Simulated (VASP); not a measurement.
All values below come from PBE GGA, VASP's PBE PAW potentials (set 64) (plane waves; VASP).

The input files of a VASP run:

### KPOINTS
```
Automatic mesh
0
Gamma
6 6 6
0 0 0
```

POSCAR:
```
TlBr
4.0457290
  0.9999999385   0.0000000000   0.0000000000
  0.0000000000   0.9999999385   0.0000000000
  0.0000000000   0.0000000000   0.9999999385
Tl Br
1 1
Cartesian
  0.0000000000   0.0000000000   0.0000000000
  0.4999999693   0.4999999693   0.4999999693
```

### INCAR
```
# general
SYSTEM  = TlBr
PREC    = Accurate
ENCUT   = 530
LREAL   = .FALSE.
LASPH   = .TRUE.

# electronic loop
EDIFF   = 1E-7
NELM    = 100
ALGO    = Normal
LMAXMIX = 4

# smearing
ISMEAR  = 0
SIGMA   = 0.05

# functional
GGA     = PE

# ions
IBRION  = 6
NSW     = 1
ISIF    = 3
POTIM   = 0.015
NFREE   = 2

# output
LWAVE   = .FALSE.
LCHARG  = .FALSE.
```

POTCAR, in this order: Tl_d Br (PBE.64 set). Program: vasp_std.

Output of the run:

OUTCAR:
```
 ion  position               nearest neighbor table
   1  0.000  0.000  0.000-
   2  0.500  0.500  0.500-
  LATTYP: Found a simple cubic cell.
 ALAT       =     4.0457287512
 Subroutine PRICEL returns:
 Original cell was already a primitive cell.
 Subroutine GETGRP returns: Found 48 space group operations
The static configuration has the point symmetry O_h .
The dynamic configuration has the point symmetry O_h .
 Subroutine INISYM returns: Found 48 space group operations
 Subroutine IBZKPT returns following result:
 Found     20 irreducible k-points:

 Following reciprocal coordinates:
            Coordinates               Weight
  0.000000  0.000000  0.000000      1.000000
  0.166667  0.000000  0.000000      6.000000
  0.333333  0.000000  0.000000      6.000000
  0.500000  0.000000  0.000000      3.000000
  0.166667  0.166667  0.000000     12.000000
  0.333333  0.166667  0.000000     24.000000
  0.500000  0.166667  0.000000     12.000000
  0.333333  0.333333  0.000000     12.000000
  0.500000  0.333333  0.000000     12.000000
  0.500000  0.500000  0.000000      3.000000
  0.166667  0.166667  0.166667      8.000000
  0.333333  0.166667  0.166667     24.000000
  0.500000  0.166667  0.166667     12.000000
  0.333333  0.333333  0.166667     24.000000
  0.500000  0.333333  0.166667     24.000000
  0.500000  0.500000  0.166667      6.000000
  0.333333  0.333333  0.333333      8.000000
  0.500000  0.333333  0.333333     12.000000
  0.500000  0.500000  0.333333      6.000000
  0.500000  0.500000  0.500000      1.000000
 Subroutine IBZKPT_HF returns following result:
   k-points           NKPTS =     20   k-points in BZ     NKDIM =     20   number of bands    NBANDS=     14
   number of dos      NEDOS =    301   number of ions     NIONS =      2
   total plane-waves  NPLWV =  27000
...
```

OUTCAR:
```


   1 f  =    0.580559 THz     3.647761 2PiTHz   19.365373 cm-1     2.400999 meV

   2 f  =    0.580559 THz     3.647761 2PiTHz   19.365373 cm-1     2.400999 meV

   3 f  =    0.580559 THz     3.647761 2PiTHz   19.365373 cm-1     2.400999 meV

   4 f/i=    0.029331 THz     0.184295 2PiTHz    0.978391 cm-1     0.121305 meV

   5 f/i=    0.029331 THz     0.184295 2PiTHz    0.978391 cm-1     0.121305 meV

   6 f/i=    0.029331 THz     0.184295 2PiTHz    0.978391 cm-1     0.121305 meV

 ELASTIC MODULI CONTR FROM IONIC RELAXATION (kBar)
 Direction    XX          YY          ZZ          XY          YZ          ZX
 --------------------------------------------------------------------------------
 XX           0.0000      0.0000      0.0000      0.0000      0.0000      0.0000
 YY           0.0000      0.0000      0.0000      0.0000      0.0000      0.0000
 ZZ           0.0000      0.0000      0.0000      0.0000      0.0000      0.0000
 XY           0.0000      0.0000      0.0000      0.0000      0.0000      0.0000
 YZ           0.0000      0.0000      0.0000      0.0000      0.0000      0.0000
 ZX           0.0000      0.0000      0.0000      0.0000      0.0000      0.0000
 --------------------------------------------------------------------------------

 TOTAL ELASTIC MODULI (kBar)
 Direction    XX          YY          ZZ          XY          YZ          ZX
 --------------------------------------------------------------------------------
 XX         363.9970    120.2571    120.2571     -0.0000      0.0000      0.0000
 YY         120.2571    363.9970    120.2571      0.0000      0.0000     -0.0000
 ZZ         120.2571    120.2571    363.9970      0.0000      0.0000      0.0000
 XY          -0.0000      0.0000      0.0000     55.8936      0.0000      0.0000
 YZ           0.0000      0.0000      0.0000      0.0000     55.8936      0.0000
 ZX           0.0000     -0.0000      0.0000      0.0000      0.0000     55.8936
 --------------------------------------------------------------------------------
```
(Selected blocks of OUTCAR.)

The compound is TlBr in the CsCl type structure. It was relaxed first.
